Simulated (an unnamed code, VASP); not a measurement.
# C ((7,7) C nanotube) in two plane-wave programs, part 2 of 3

One calculation is typed for both programs; each brings its own data sets. How far apart do they land? Of the first pair: The structure shown is the start of the unnamed-code relaxation below; VASP solves that cell, so the two are compared at the walk's first step.

VASP 6.6.1 and the unnamed code.

So far: The starting structure; the unnamed code: relaxation, PBE.

**3. VASP: single point, PBE, start cell, pair 1**

Level of this step: PBE; plane waves and PAW (C) (VASP).

The same cell, functional, mesh and smearing now go to VASP, with its own data sets.

Lines of VASP's logs that name or quote its potential files are left out.

File INCAR:

```
SYSTEM = C
PREC = Accurate
ENCUT = 520
EDIFF = 1E-06
NELM = 120
ISMEAR = -1
SIGMA = 0.05
LREAL = .FALSE.
ALGO = Normal
GGA = PE
NBANDS = 76
LORBIT = 11
LWAVE = .FALSE.
LCHARG = .FALSE.
ISIF = 2
LASPH = .TRUE.
GGA_COMPAT = .FALSE.
EFERMI = MIDGAP
KPAR = 4
```

File POSCAR:

```
C
1.0
   16.2920000000      0.0000000000      0.0000000000
    0.0000000000     16.2650000000      0.0000000000
    0.0000000000      0.0000000000      2.4595120000
C
28
Direct
    0.7783666217      0.5860072856      0.0000000000
    0.7913086177      0.5000000000      0.0000000000
    0.2086913823      0.5000000000      0.5000000000
    0.2216333783      0.4139927144      0.5000000000
    0.2593094770      0.6643724255      0.5000000000
    0.3183720231      0.7281323394      0.5000000000
    0.3183720231      0.2718676607      0.5000000000
    0.3935729806      0.2283782662      0.5000000000
    0.4782304812      0.7909762988      0.5000000000
    0.5648222440      0.7844763910      0.5000000000
    0.5648222440      0.2155236090      0.5000000000
    0.6456543089      0.2473005226      0.5000000000
    0.7135443162      0.6984691054      0.5000000000
    0.7624600417      0.6266039040      0.5000000000
    0.7624600417      0.3733960960      0.5000000000
    0.7880549349      0.4565106364      0.5000000000
    0.2119450651      0.5434893636      0.0000000000
    0.2375399583      0.6266039040      0.0000000000
    0.2375399583      0.3733960960      0.0000000000
    0.2864556838      0.3015308946      0.0000000000
    0.3543456911      0.7526994774      0.0000000000
    0.4351777560      0.7844763910      0.0000000000
    0.4351777560      0.2155236090      0.0000000000
    0.5217695188      0.2090237012      0.0000000000
    0.6064270194      0.7716217338      0.0000000000
    0.6816279769      0.7281323394      0.0000000000
    0.6816279769      0.2718676607      0.0000000000
    0.7406905230      0.3356275746      0.0000000000
```

File KPOINTS:

```
Automatic mesh
0
Gamma
1 1 33
0 0 0
```

Potentials, in the order of the species: C (PBE family, release 64).

The run is started by

```console
$ mpirun -np 4 vasp_std
```

Numbers of over 12 decimals in the logs are rounded to 6 here.

Log:

```text
[banner, memory and clock lines left out]
running    4 mpi-ranks, on    1 nodes
 distrk:  each k-point on    1 cores,    4 groups
 distr:  one band on    1 cores,    1 groups

 POSCAR found type information on POSCAR C
 POSCAR found :  1 types and      28 ions
|                                                                             |
|               ----> ADVICE to this user running VASP <----                  |
|                                                                             |
|     You have a (more or less) 'large supercell' and for larger cells it     |
|     might be more efficient to use real-space projection operators.         |
|     Therefore, try LREAL= Auto in the INCAR file.                           |
|     Mind: For very accurate calculation, you might also keep the            |
|     reciprocal projection scheme (i.e. LREAL=.FALSE.).                      |
|                                                                             |

 LDA part: xc-table for (Slater+PW92), standard interpolation
 POSCAR, INCAR and KPOINTS ok, starting setup
 FFT: planning ... GRIDC
 FFT: planning ... GRID_SOFT
 FFT: planning ... GRID
 WAVECAR not read
 entering main loop
       N       E                     dE             d eps       ncg     rms          rms(c)
DAV:   1     0.883370939119E+03    0.88337E+03   -0.47725E+04  2640   0.121E+03
DAV:   2    -0.147966321832E+03   -0.10313E+04   -0.98628E+03  3616   0.295E+02
DAV:   3    -0.270723161284E+03   -0.12276E+03   -0.12186E+03  3176   0.105E+02
DAV:   4    -0.274172142009E+03   -0.34490E+01   -0.34369E+01  3288   0.211E+01
DAV:   5    -0.274286425255E+03   -0.11428E+00   -0.11418E+00  3656   0.327E+00    0.240E+01
DAV:   6    -0.260913359349E+03    0.13373E+02   -0.12522E+01  2988   0.105E+01    0.140E+01
DAV:   7    -0.255871112473E+03    0.50422E+01   -0.16880E+01  2872   0.120E+01    0.375E+00
DAV:   8    -0.255807723510E+03    0.63389E-01   -0.57717E-01  3020   0.259E+00    0.451E-01
DAV:   9    -0.255793955944E+03    0.13768E-01   -0.58819E-02  3056   0.730E-01    0.283E-01
DAV:  10    -0.255793831555E+03    0.12439E-03   -0.14889E-02  3224   0.342E-01    0.144E-01
DAV:  11    -0.255799511895E+03   -0.56803E-02   -0.13645E-02  2772   0.268E-01    0.754E-02
DAV:  12    -0.255803244120E+03   -0.37322E-02   -0.13961E-03  2824   0.117E-01    0.374E-02
DAV:  13    -0.255805447443E+03   -0.22033E-02   -0.31410E-04  2788   0.586E-02    0.269E-02
DAV:  14    -0.255807648555E+03   -0.22011E-02   -0.24743E-04  2856   0.346E-02    0.293E-02
DAV:  15    -0.255808624591E+03   -0.97604E-03   -0.97153E-05  2908   0.193E-02    0.862E-03
DAV:  16    -0.255809413934E+03   -0.78934E-03   -0.12679E-04  2744   0.221E-02    0.483E-03
DAV:  17    -0.255809472220E+03   -0.58286E-04   -0.66947E-06  2508   0.632E-03    0.215E-03
DAV:  18    -0.255809512232E+03   -0.40012E-04   -0.49120E-06  2232   0.469E-03    0.104E-03
DAV:  19    -0.255809518581E+03   -0.63496E-05   -0.83802E-07  2088   0.195E-03    0.515E-04
DAV:  20    -0.255809519429E+03   -0.84785E-06   -0.15157E-07  1820   0.962E-04
   1 F= -.25580952E+03 E0= -.25580810E+03  d E =-.284563E-02
```

Parts of OUTCAR (step 3):

```text
ion  position               nearest neighbor table
   1  0.778  0.586  0.000-   2 1.41  14 1.42  14 1.42
   2  0.791  0.500  0.000-   1 1.41  16 1.42  16 1.42
   3  0.209  0.500  0.500-   4 1.41  17 1.42  17 1.42
   4  0.222  0.414  0.500-   3 1.41  19 1.42  19 1.42
   5  0.259  0.664  0.500-   6 1.41  18 1.42  18 1.42
   6  0.318  0.728  0.500-   5 1.41  21 1.42  21 1.42
   7  0.318  0.272  0.500-   8 1.41  20 1.42  20 1.42
   8  0.394  0.228  0.500-   7 1.41  23 1.42  23 1.42
   9  0.478  0.791  0.500-  10 1.41  22 1.42  22 1.42
  10  0.565  0.784  0.500-   9 1.41  25 1.42  25 1.42
  11  0.565  0.216  0.500-  12 1.41  24 1.42  24 1.42
  12  0.646  0.247  0.500-  11 1.41  27 1.42  27 1.42
  13  0.714  0.698  0.500-  14 1.41  26 1.42  26 1.42
  14  0.762  0.627  0.500-  13 1.41   1 1.42   1 1.42
  15  0.762  0.373  0.500-  16 1.41  28 1.42  28 1.42
  16  0.788  0.457  0.500-  15 1.41   2 1.42   2 1.42
  17  0.212  0.543  0.000-  18 1.41   3 1.42   3 1.42
  18  0.238  0.627  0.000-  17 1.41   5 1.42   5 1.42
  19  0.238  0.373  0.000-  20 1.41   4 1.42   4 1.42
  20  0.286  0.302  0.000-  19 1.41   7 1.42   7 1.42
  21  0.354  0.753  0.000-  22 1.41   6 1.42   6 1.42
  22  0.435  0.784  0.000-  21 1.41   9 1.42   9 1.42
  23  0.435  0.216  0.000-  24 1.41   8 1.42   8 1.42
  24  0.522  0.209  0.000-  23 1.41  11 1.42  11 1.42
  25  0.606  0.772  0.000-  26 1.41  10 1.42  10 1.42
  26  0.682  0.728  0.000-  25 1.41  13 1.42  13 1.42
  27  0.682  0.272  0.000-  28 1.41  12 1.42  12 1.42
  28  0.741  0.336  0.000-  27 1.41  15 1.42  15 1.42

  LATTYP: Found a simple orthorhombic cell.
 ALAT       =     2.4595120000
 B/A-ratio  =     6.6131004850
 C/A-ratio  =     6.6240782724

 Subroutine GETGRP returns: Found  4 space group operations
 (whereof  2 operations were pure point group operations)

The static configuration has the point symmetry C_1h.
 The point group associated with its full space group is C_2h.

 Found     17 irreducible k-points:

   k-points           NKPTS =     17   k-points in BZ     NKDIM =     17   number of bands    NBANDS=     76

   dimension x,y,z NGX =   126 NGY =  126 NGZ =   18
   dimension x,y,z NGXF=   252 NGYF=  252 NGZF=   36

   ENCUT  =  520.0 eV  38.22 Ry    6.18 a.u.  30.29 30.24  4.57*2*pi/ulx,y,z

   NELECT =     112.0000    total number of electrons

 k-points in reciprocal lattice and weights: Automatic mesh
   0.00000000  0.00000000  0.00000000       0.030
   0.00000000  0.00000000  0.03030303       0.061
   0.00000000  0.00000000  0.06060606       0.061
   0.00000000  0.00000000  0.09090909       0.061
   0.00000000  0.00000000  0.12121212       0.061
   0.00000000  0.00000000  0.15151515       0.061
   0.00000000  0.00000000  0.18181818       0.061
   0.00000000  0.00000000  0.21212121       0.061
   0.00000000  0.00000000  0.24242424       0.061
[...]
0.00000000  0.00000000  0.45454545       0.061
   0.00000000  0.00000000  0.48484848       0.061

 average (electrostatic) potential at core
       1 -56.3184       2 -56.3184       3 -56.3184       4 -56.3184       5 -56.3183
       6 -56.3183       7 -56.3184       8 -56.3184       9 -56.3185      10 -56.3184
      11 -56.3183      12 -56.3183      13 -56.3184      14 -56.3184      15 -56.3183
      16 -56.3183      17 -56.3183      18 -56.3183      19 -56.3184      20 -56.3184
      21 -56.3183      22 -56.3183      23 -56.3184      24 -56.3185      25 -56.3184
      26 -56.3184      27 -56.3183      28 -56.3183

 E-fermi :  -0.7900

 k-point     1 :       0.0000    0.0000    0.0000
  band No.  band energies     occupation
    ...
     52      -3.9245      2.00000
     53      -3.8916      2.00000
     54      -3.6472      2.00000
     55      -3.6450      2.00000
     56      -2.9435      2.00000
     57       0.7745      0.00000
     58       1.6042      0.00000
     59       1.6126      0.00000
     60       2.0585      0.00000
     61       2.7154      0.00000
    ...

 k-point     2 :       0.0000    0.0000    0.0303
  band No.  band energies     occupation
    ...
     52      -3.9592      2.00000
     53      -3.9590      2.00000
     54      -3.6290      2.00000
     55      -3.6267      2.00000
     56      -2.9241      2.00000
     57       0.7713      0.00000
     58       1.6010      0.00000
     59       1.6093      0.00000
     60       2.0807      0.00000
     61       2.7378      0.00000
    ...

 k-point     3 :       0.0000    0.0000    0.0606
  band No.  band energies     occupation
    ...
     52      -4.1548      2.00000
     53      -4.0626      2.00000
     54      -3.5744      2.00000
     55      -3.5721      2.00000
     56      -2.8659      2.00000
     57       0.7598      0.00000
     58       1.5895      0.00000
     59       1.5973      0.00000
     60       2.1471      0.00000
     61       2.8047      0.00000
    ...

  Total        7.7294874      7.7259960      7.9606644      0.0021274      0.0000000      0.0000000
  in kB       19.0013239     18.9927410     19.5696241      0.0052299      0.0000000      0.0000000
  external PRESSURE =      19.1878964 kB  Pullay stress =       0.0000000 kB

  energy-cutoff  :      520.00
  volume of cell :      651.74
      direct lattice vectors                 reciprocal lattice vectors
    16.292000000  0.000000000  0.000000000     0.061379818  0.000000000  0.000000000
     0.000000000 16.265000000  0.000000000     0.000000000  0.061481709  0.000000000
     0.000000000  0.000000000  2.459512000     0.000000000  0.000000000  0.406584721

 POSITION                                       TOTAL-FORCE (eV/Angst)
 -----------------------------------------------------------------------------------
     12.68115      9.53141      0.00000         0.108416      0.052708      0.000000
     12.89200      8.13250      0.00000         0.119036     -0.018638      0.000000
      3.40000      8.13250      1.22976        -0.119036      0.018638      0.000000
      3.61085      6.73359      1.22976        -0.108416     -0.052708      0.000000
      4.22467     10.80602      1.22976        -0.108591      0.051646      0.000000
      5.18692     11.84307      1.22976        -0.059285      0.104618      0.000000
      5.18692      4.42193      1.22976        -0.088502     -0.081368      0.000000
      6.41209      3.71457      1.22976        -0.025694     -0.117618      0.000000
      7.79133     12.86523      1.22976        -0.027756      0.117554      0.000000
      9.20208     12.75951      1.22976         0.045121      0.111986      0.000000
      9.20208      3.50549      1.22976         0.008691     -0.120020      0.000000
     10.51900      4.02234      1.22976         0.075334     -0.093464      0.000000
     11.62506     11.36060      1.22976         0.074430      0.094564      0.000000
     12.42200     10.19171      1.22976         0.115307      0.034653      0.000000
     12.42200      6.07329      1.22976         0.099005     -0.068171      0.000000
     12.83899      7.42515      1.22976         0.120406      0.000524      0.000000
      3.45301      8.83985      0.00000        -0.120406     -0.000524      0.000000
      3.87000     10.19171      0.00000        -0.099005      0.068171      0.000000
      3.87000      6.07329      0.00000        -0.115307     -0.034653      0.000000
      4.66694      4.90440      0.00000        -0.074430     -0.094564      0.000000
      5.77300     12.24266      0.00000        -0.075334      0.093464      0.000000
      7.08992     12.75951      0.00000        -0.008691      0.120020      0.000000
      7.08992      3.50549      0.00000        -0.045121     -0.111986      0.000000
      8.50067      3.39977      0.00000         0.027756     -0.117554      0.000000
      9.87991     12.55043      0.00000         0.025694      0.117618      0.000000
     11.10508     11.84307      0.00000         0.088502      0.081368      0.000000
     11.10508      4.42193      0.00000         0.059285     -0.104618      0.000000
     12.06733      5.45898      0.00000         0.108591     -0.051646      0.000000
 -----------------------------------------------------------------------------------
    total drift:                                0.000000     -0.000002      0.000000

  FREE ENERGIE OF THE ION-ELECTRON SYSTEM (eV)
  ---------------------------------------------------
  free  energy   TOTEN  =      -255.8095194292 eV

  energy  without entropy=     -255.8066737975  energy(sigma->0) =     -255.80809661

 total charge
# of ion       s       p       d       tot
------------------------------------------
    1        0.866   1.797   0.000   2.663
    2        0.866   1.797   0.000   2.663
    3        0.866   1.797   0.000   2.663
    4        0.866   1.797   0.000   2.663
    5        0.866   1.797   0.000   2.663
    6        0.866   1.797   0.000   2.663
    7        0.866   1.797   0.000   2.663
    8        0.866   1.797   0.000   2.663
    9        0.866   1.797   0.000   2.663
   10        0.866   1.797   0.000   2.663
   11        0.866   1.797   0.000   2.663
   12        0.866   1.797   0.000   2.663
   13        0.866   1.797   0.000   2.663
   14        0.866   1.797   0.000   2.663
   15        0.866   1.797   0.000   2.663
   16        0.866   1.797   0.000   2.663
   17        0.866   1.797   0.000   2.663
   18        0.866   1.797   0.000   2.663
   19        0.866   1.797   0.000   2.663
   20        0.866   1.797   0.000   2.663
   21        0.866   1.797   0.000   2.663
   22        0.866   1.797   0.000   2.663
   23        0.866   1.797   0.000   2.663
   24        0.866   1.797   0.000   2.663
   25        0.866   1.797   0.000   2.663
   26        0.866   1.797   0.000   2.663
   27        0.866   1.797   0.000   2.663
   28        0.866   1.797   0.000   2.663
--------------------------------------------------
tot         24.242  50.326   0.000  74.567

[... 3 further parts left out ...]
```

**4. Differences**

Known differences besides the potentials themselves: the cutoff is 420 eV in the unnamed code and 520 eV in VASP. Total energies have different zeros and are not compared.

Forces on 8 of the 28 atoms, those with the largest forces and the largest differences (eV/Å; atoms numbered as in POSCAR):

```tsv
atom	unnamed code x, y, z	VASP x, y, z
C1	0.099, 0.049, 0.000	0.108, 0.053, 0.000
C2	0.109, -0.018, 0.000	0.119, -0.019, 0.000
C3	-0.109, 0.018, 0.000	-0.119, 0.019, 0.000
C4	-0.099, -0.049, 0.000	-0.108, -0.053, 0.000
C9	-0.026, 0.107, 0.000	-0.028, 0.118, 0.000
C10	0.042, 0.102, 0.000	0.045, 0.112, 0.000
C23	-0.042, -0.102, 0.000	-0.045, -0.112, 0.000
C24	0.026, -0.107, 0.000	0.028, -0.118, 0.000
```

The forces differ by 5.8 meV/Å r.m.s., which is 8.4 % of the r.m.s. force of 0.070 eV/Å (both taken over all components).

[end of part 2 of 3]

[Lines on the potential files, build, host, timing and source positions are cut from VASP's logs without a mark.]

[Logs are printed without paths, hosts, clocks, repeated set-up lines and the standing remarks that a program may print on its own settings, such as how far it seeks lower states.]

[Hosts, paths, dates, database ids (printed as entryN), source tags and the programs' standing remarks are cut or masked in the printed files.]

[VASP runs that did not converge can be left out without a line of their own.]
